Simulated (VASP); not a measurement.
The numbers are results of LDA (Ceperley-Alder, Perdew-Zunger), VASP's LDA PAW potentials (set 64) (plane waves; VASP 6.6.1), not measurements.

Input for VASP

### POSCAR
```
BaAl4
1.0
 -2.2451475184   2.2451475184   5.5682319961
  2.2451475184  -2.2451475184   5.5682319961
  2.2451475184   2.2451475184  -5.5682319961
Ba Al
1 4
Cart
  0.0000000000   0.0000000000   0.0000000000
 -0.0000000000   2.2451475184   2.7841159980
  2.2451475184   0.0000000000   2.7841159980
 -0.0000000000   0.0000000000   4.2482688512
  0.0000000000  -0.0000000000   6.8881951410
```

INCAR:
```
! general
SYSTEM  = BaAl4
PREC    = Accurate
ENCUT   = 400
LREAL   = F
LASPH   = T

! electronic loop
EDIFF   = 1E-8
NELM    = 100
ALGO    = Normal
LMAXMIX = 4

! smearing
ISMEAR  = 1
SIGMA   = 0.1

! ions
IBRION  = 1
NSW     = 30
ISIF    = 2
EDIFFG  = -0.001

! output
LWAVE   = F
LCHARG  = F
```

File KPOINTS:
```
Automatic mesh
0
Gamma
9 9 9
0 0 0
```

POTCAR, in this order: Ba_sv Al (LDA.64 set). Program: vasp_std.

Output of the run:

### OSZICAR
```
       N       E                     dE             d eps       ncg     rms          rms(c)
DAV:   1     0.659597113600E+02    0.65960E+02   -0.75516E+03  2250   0.990E+02
DAV:   2    -0.157544758872E+02   -0.81714E+02   -0.80282E+02  3211   0.158E+02
DAV:   3    -0.203475535818E+02   -0.45931E+01   -0.45546E+01  3045   0.388E+01
DAV:   4    -0.204426036530E+02   -0.95050E-01   -0.94983E-01  3105   0.606E+00
DAV:   5    -0.204455385056E+02   -0.29349E-02   -0.29347E-02  3311   0.729E-01    0.558E+00
DAV:   6    -0.203533288200E+02    0.92210E-01   -0.71153E-02  2784   0.145E+00    0.328E+00
DAV:   7    -0.203066943114E+02    0.46635E-01   -0.72801E-02  3578   0.157E+00    0.297E-01
DAV:   8    -0.203054396279E+02    0.12547E-02   -0.66378E-03  2670   0.397E-01    0.195E-01
DAV:   9    -0.203053295570E+02    0.11007E-03   -0.52242E-04  3027   0.116E-01    0.745E-02
DAV:  10    -0.203053259779E+02    0.35791E-05   -0.61274E-05  2768   0.399E-02    0.119E-02
DAV:  11    -0.203053226591E+02    0.33188E-05   -0.22675E-05  2873   0.244E-02    0.997E-03
DAV:  12    -0.203053227698E+02   -0.11074E-06   -0.11770E-06  3001   0.594E-03    0.608E-03
DAV:  13    -0.203053226898E+02    0.80018E-07   -0.43227E-07  2894   0.331E-03    0.127E-03
DAV:  14    -0.203053226906E+02   -0.77148E-09   -0.20738E-08  2421   0.102E-03
   1 F= -.20305323E+02 E0= -.20305328E+02  d E =-.203053E+02
       N       E                     dE             d eps       ncg     rms          rms(c)
DAV:   1    -0.203053248550E+02   -0.21652E-05   -0.22360E-05  2502   0.231E-02    0.172E-03
DAV:   2    -0.203053248360E+02    0.18998E-07   -0.94978E-07  2817   0.505E-03    0.683E-04
DAV:   3    -0.203053248281E+02    0.79383E-08   -0.60179E-08  2817   0.109E-03
   2 F= -.20305325E+02 E0= -.20305330E+02  d E =-.213749E-05
       N       E                     dE             d eps       ncg     rms          rms(c)
DAV:   1    -0.203053253014E+02   -0.46541E-06   -0.11650E-05  2474   0.167E-02    0.127E-03
DAV:   2    -0.203053252891E+02    0.12262E-07   -0.48314E-07  2796   0.360E-03    0.522E-04
DAV:   3    -0.203053252860E+02    0.30932E-08   -0.32716E-08  2560   0.799E-04
   3 F= -.20305325E+02 E0= -.20305330E+02  d E =-.457991E-06
```

### OUTCAR
```
------------------------ aborting loop because EDIFF is reached ----------------------------------------
  FORCE on cell =-STRESS in cart. coord.  units (eV):
  Direction    XX          YY          ZZ          XY          YZ          ZX
  --------------------------------------------------------------------------------------
  Total        0.0071685      0.0071685      0.0372837      0.0000000      0.0000000      0.0000000
  in kB        0.1022994      0.1022994      0.5320623      0.0000000      0.0000000      0.0000000
  external PRESSURE =       0.2455537 kB  Pullay stress =       0.0000000 kB
  volume of cell :      112.27
      direct lattice vectors                 reciprocal lattice vectors
    -2.245147518  2.245147518  5.568231996     0.000000000  0.222702515  0.089795109
     2.245147518 -2.245147518  5.568231996     0.222702515  0.000000000  0.089795109
     2.245147518  2.245147518 -5.568231996     0.222702515  0.222702515  0.000000000
  FREE ENERGIE OF THE ION-ELECTRON SYSTEM (eV)
  ---------------------------------------------------
  free  energy   TOTEN  =       -20.3053252860 eV

  energy  without entropy=      -20.3053391074  energy(sigma->0) =      -20.30532989

 reached required accuracy - stopping structural energy minimisation
```
(Selected blocks of OUTCAR.)

**CONTCAR**
```
BaAl4
   1.00000000000000
    -2.2451475184000000    2.2451475184000000    5.5682319960999997
     2.2451475184000000   -2.2451475184000000    5.5682319960999997
     2.2451475184000000    2.2451475184000000   -5.5682319960999997
  Ba              Al
     1     4
Direct
    -0.0000000000000000   -0.0000000000000000   -0.0000000000000000
     0.7500000000000000    0.2500000000000000    0.5000000000000000
     0.2500000000000000    0.7500000000000000    0.5000000000000000
     0.3815154241372060    0.3815154241372060   -0.0000000000000000
     0.6184845758627940    0.6184845758627940    0.0000000000000000
```

The compound is BaAl4 in the sg139 structure. This run relaxes the ions in a fixed cell. Symmetry was kept, so distortions that lower it aren't found. The start is the result of an earlier pass.
